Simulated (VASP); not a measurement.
Computed with PBE GGA with D3 dispersion (Becke-Johnson damping), VASP's PBE PAW potentials (set 64) (plane waves; VASP).

A VASP calculation is set up with these files.

**INCAR**
```
ALGO = Normal
DIPOL = 0.5 0.5 0.5
EDIFF = 1E-5
EDIFFG = -0.03
ENCUT = 350
GGA = PE
IBRION = 2
IDIPOL = 3
ISIF = 2
ISMEAR = 0
IVDW = 12
LASPH = T
LCHARG = F
LDIPOL = T
LMAXMIX = 6
LREAL = Auto
LWAVE = T
NELM = 100
NELMIN = 4
NSW = 70
PREC = Normal
SIGMA = 0.05
SYMPREC = 1E-4
SYSTEM = WSe2 slab of WSe2/Au
```

File KPOINTS:
```
Automatic mesh
0
Gamma
5 5 1
0 0 0
```

POSCAR:
```
WSe2 slab of WSe2/Au
1
    5.6811260000     0.0000000000     0.0000000000
   -2.8405630000     4.9200000000     0.0000000000
    0.0000000000     0.0000000000    18.3436800000
W Se
3 6
Direct
  0.3333330000   0.0000000000   0.5000000000
  0.6666670000   0.6666670000   0.5000000000
  1.0000000000   0.3333330000   0.5000000000
  0.3333330000   0.3333330000   0.5911400000
  0.3333330000   0.3333330000   0.4088600000
  0.6666670000   0.0000000000   0.5911400000
  0.6666670000   0.0000000000   0.4088600000
  0.0000000000   0.6666670000   0.5911400000
  1.0000000000   0.6666670000   0.4088600000
```

POTCAR, in this order: W Se (PBE.64 set). Program: vasp_std.

What VASP printed:

OSZICAR:
```
       N       E                     dE             d eps       ncg     rms          rms(c)
DAV:   1     0.362865853834E+03    0.36287E+03   -0.15792E+04   320   0.942E+02
DAV:   2    -0.180926977836E+02   -0.38096E+03   -0.37491E+03   480   0.217E+02
DAV:   3    -0.666340686169E+02   -0.48541E+02   -0.48378E+02   392   0.896E+01
DAV:   4    -0.679810410099E+02   -0.13470E+01   -0.13442E+01   440   0.174E+01
DAV:   5    -0.680259975190E+02   -0.44957E-01   -0.44927E-01   480   0.267E+00    0.397E+01
DAV:   6    -0.656493337291E+02    0.23767E+01   -0.15527E+01   480   0.148E+01    0.162E+01
DAV:   7    -0.652457399693E+02    0.40359E+00   -0.75062E+00   456   0.113E+01    0.918E+00
DAV:   8    -0.649670662321E+02    0.27867E+00   -0.11727E+00   464   0.497E+00    0.106E+00
DAV:   9    -0.649637332417E+02    0.33330E-02   -0.14212E-01   480   0.158E+00    0.381E-01
DAV:  10    -0.649594058136E+02    0.43274E-02   -0.20079E-02   440   0.598E-01    0.302E-01
DAV:  11    -0.649588975105E+02    0.50830E-03   -0.27279E-03   456   0.244E-01    0.959E-02
DAV:  12    -0.649581677006E+02    0.72981E-03   -0.33596E-03   424   0.218E-01    0.373E-02
DAV:  13    -0.649584029804E+02   -0.23528E-03   -0.40209E-04   416   0.825E-02    0.418E-02
DAV:  14    -0.649586546837E+02   -0.25170E-03   -0.79083E-05   400   0.361E-02    0.151E-02
DAV:  15    -0.649587244166E+02   -0.69733E-04   -0.17567E-05   312   0.128E-02    0.116E-02
DAV:  16    -0.649588397953E+02   -0.11538E-03   -0.40167E-05   328   0.206E-02    0.113E-02
DAV:  17    -0.649589137433E+02   -0.73948E-04   -0.66046E-06   280   0.101E-02    0.127E-02
DAV:  18    -0.649589904963E+02   -0.76753E-04   -0.34928E-06   280   0.568E-03    0.255E-03
DAV:  19    -0.649590420715E+02   -0.51575E-04   -0.35995E-06   288   0.584E-03    0.225E-03
DAV:  20    -0.649590685132E+02   -0.26442E-04   -0.30985E-06   280   0.486E-03    0.158E-03
DAV:  21    -0.649590705211E+02   -0.20079E-05   -0.44285E-07   272   0.303E-03
   1 F= -.68020298E+02 E0= -.68020298E+02  d E =-.680203E+02
       N       E                     dE             d eps       ncg     rms          rms(c)
DAV:   1    -0.649714488857E+02   -0.12380E-01   -0.61994E-01   328   0.335E+00    0.402E-01
DAV:   2    -0.649743493118E+02   -0.29004E-02   -0.37671E-02   400   0.902E-01    0.466E-01
DAV:   3    -0.649743289897E+02    0.20322E-04   -0.67490E-04   472   0.126E-01    0.395E-01
DAV:   4    -0.649742497390E+02    0.79251E-04   -0.51257E-04   464   0.100E-01    0.127E-01
DAV:   5    -0.649742404586E+02    0.92803E-05   -0.11513E-04   448   0.473E-02    0.335E-02
DAV:   6    -0.649742402170E+02    0.24165E-06   -0.22596E-05   320   0.221E-02
   2 F= -.68028241E+02 E0= -.68028241E+02  d E =-.794365E-02
       N       E                     dE             d eps       ncg     rms          rms(c)
DAV:   1    -0.649757652110E+02   -0.15248E-02   -0.27104E-02   320   0.700E-01    0.765E-02
DAV:   2    -0.649759024628E+02   -0.13725E-03   -0.17331E-03   400   0.190E-01    0.867E-02
DAV:   3    -0.649758981843E+02    0.42785E-05   -0.30059E-05   328   0.288E-02    0.751E-02
DAV:   4    -0.649758908106E+02    0.73736E-05   -0.15942E-05   256   0.193E-02
   3 F= -.68028415E+02 E0= -.68028415E+02  d E =-.811724E-02
```

OUTCAR:
```
------------------------ aborting loop because EDIFF is reached ----------------------------------------
 Edisp (eV)   -3.05252
  FORCE on cell =-STRESS in cart. coord.  units (eV):
  Direction    XX          YY          ZZ          XY          YZ          ZX
  --------------------------------------------------------------------------------------
  Total      -0.12096    -0.12096    -0.34017     0.00000     0.00000     0.00000
  in kB      -0.37797    -0.37797    -1.06298     0.00000     0.00000     0.00000
  external pressure =       -0.61 kB  Pullay stress =        0.00 kB
  volume of cell :      512.73
      direct lattice vectors                 reciprocal lattice vectors
     5.681126000  0.000000000  0.000000000     0.176021444  0.101626016  0.000000000
    -2.840563000  4.920000000  0.000000000     0.000000000  0.203252033  0.000000000
     0.000000000  0.000000000 18.343680000     0.000000000  0.000000000  0.054514688
 POSITION                                       TOTAL-FORCE (eV/Angst)
 -----------------------------------------------------------------------------------
      1.89371      0.00000      9.17184         0.000000      0.000000      0.000000
      1.89371      3.28000      9.17184         0.000000      0.000000      0.000000
     -0.94685      1.64000      9.17184         0.000000     -0.000000      0.000000
      0.94685      1.64000     10.85656        -0.000000     -0.000000      0.001002
      0.94685      1.64000      7.48712        -0.000000      0.000000     -0.001002
      3.78742      0.00000     10.85656        -0.000000      0.000000      0.001002
      3.78742      0.00000      7.48712        -0.000000      0.000000     -0.001002
     -1.89371      3.28000     10.85656        -0.000000      0.000000      0.001002
     -1.89371      3.28000      7.48712         0.000000      0.000000     -0.001002
 -----------------------------------------------------------------------------------
    total drift:                                0.000019      0.000032     -0.000002
  FREE ENERGIE OF THE ION-ELECTRON SYSTEM (eV)
  ---------------------------------------------------
  free  energy   TOTEN  =       -68.0284148305 eV

  energy  without entropy=      -68.0284148305  energy(sigma->0) =      -68.02841483

 reached required accuracy - stopping structural energy minimisation
```
(Selected blocks of OUTCAR.)

### CONTCAR
```
WSe2 slab of WSe2/Au
   1.00000000000000
     5.6811259999999999    0.0000000000000000    0.0000000000000000
    -2.8405629999999999    4.9199999999999999    0.0000000000000000
     0.0000000000000000    0.0000000000000000   18.3436799999999991
  W               Se
     3     6
Direct
     0.3333330000000032    0.0000000000000000    0.5000000000000000
     0.6666669999999968    0.6666669999999968    0.5000000000000000
     0.0000000000000000    0.3333330000000032    0.5000000000000000
     0.3333330000000032    0.3333330000000032    0.5918420759699964
     0.3333330000000032    0.3333330000000032    0.4081579240300036
     0.6666669999999968    0.0000000000000000    0.5918420759699964
     0.6666669999999968    0.0000000000000000    0.4081579240300036
     0.0000000000000000    0.6666669999999968    0.5918420759699964
     0.0000000000000000    0.6666669999999968    0.4081579240300036
```

The cell is a thin slab with vacuum, built from WSe2 (2H layered).
